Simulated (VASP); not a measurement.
```
CELL_PARAMETERS angstrom
      0.00000     1.73814     1.73814
      1.73814     0.00000     1.73814
      1.73814     1.73814     0.00000
ATOMIC_POSITIONS crystal
  Co 0.00000 0.00000 0.00000
```
Starting moments (μB, in the order of the record's atoms Co): 1.6.

Calculation: PBE GGA with D3 dispersion (Becke-Johnson damping), VASP's PBE PAW potentials (set 64) (plane waves; VASP). Settings: 530 eV cut-off, 16×16×16 Γ-centred mesh, first-order Methfessel-Paxton smearing of 0.10 eV, potentials Co.

Finite-difference elastic constants of metals are sensitive to mesh and smearing; shear constants can be off by tens of GPa.

Task: Give the elastic stiffness tensor with the ions relaxed (GPa, in the frame of the cell).

Result: 
```
     xx   yy   zz   yz   xz   xy
--  ---  ---  ---  ---  ---  ---
xx  331  187  187  0.0  0.0  0.0
yy  187  331  187  0.0  0.0  0.0
zz  187  187  331  0.0  0.0  0.0
yz  0.0  0.0  0.0  159  0.0  0.0
xz  0.0  0.0  0.0  0.0  159  0.0
xy  0.0  0.0  0.0  0.0  0.0  159
```

Task: What does the run give for the Hill bulk modulus, Hill shear modulus, Young's modulus, Poisson's ratio?

Result: 
```yaml
hill_bulk_modulus: 235 GPa
hill_shear_modulus: 116 GPa
Young's modulus: 299 GPa
Poisson's ratio: 0.288
```

The structure comes from a measured Co entry (Fm-3m) of the Crystallography Open Database, whose conditions weren't checked. It was relaxed first, which changed the volume by -6 %.
